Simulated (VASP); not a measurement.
A run of VASP 6.6.1:

File INCAR:

```
SYSTEM = WC6O6
PREC = Accurate ; ENCUT = 520
EDIFF = 1E-6 ; ISMEAR = 0
SIGMA = 0.01 ; LREAL = .FALSE.
LASPH = .TRUE. ; NELM = 100
ALGO = Normal ; ISIF = 2
LWAVE = .FALSE. ; LCHARG = .FALSE.
GGA = PE ; IVDW = 2
IBRION = 2 ; NSW = 60
EDIFFG = -0.01
```

KPOINTS

```
Automatic mesh
0
G
  1 1 1
  0 0 0
```

POSCAR

```
WC6O6
1.0
   15.0000000000      0.0000000000      0.0000000000
    0.0000000000     15.3000000000      0.0000000000
    0.0000000000      0.0000000000     15.6000000000
W C O
1 6 6
Direct
    0.5000000000      0.5000000000      0.5000000000
    0.6373333300      0.5000000000      0.5000000000
    0.3626666700      0.5000000000      0.5000000000
    0.5000000000      0.6346405200      0.5000000000
    0.5000000000      0.3653594800      0.5000000000
    0.5000000000      0.5000000000      0.6320512800
    0.5000000000      0.5000000000      0.3679487200
    0.7140000000      0.5000000000      0.5000000000
    0.2860000000      0.5000000000      0.5000000000
    0.5000000000      0.7098039200      0.5000000000
    0.5000000000      0.2901960800      0.5000000000
    0.5000000000      0.5000000000      0.7057692300
    0.5000000000      0.5000000000      0.2942307700
```

Potentials or basis: VASP PAW PBE potentials, release 64 (W_sv, C, O).

Command:

```sh
$ cat potpaw_PBE.64/W_sv/POTCAR potpaw_PBE.64/C/POTCAR potpaw_PBE.64/O/POTCAR > POTCAR
$ mpirun -np 4 vasp_gam > vasp.out
```

Hardware: 4 MPI ranks on Intel(R) Xeon(R) Platinum 8488C (Sapphire Rapids) (shared host).

Q: How long does it take, and how much memory?

A: Wall time 11 min on 4 MPI ranks on Intel(R) Xeon(R) Platinum 8488C (Sapphire Rapids) (shared host), peak memory 0.99 GiB a rank. Counts: scf iterations 99, k points 1, ion steps 9.
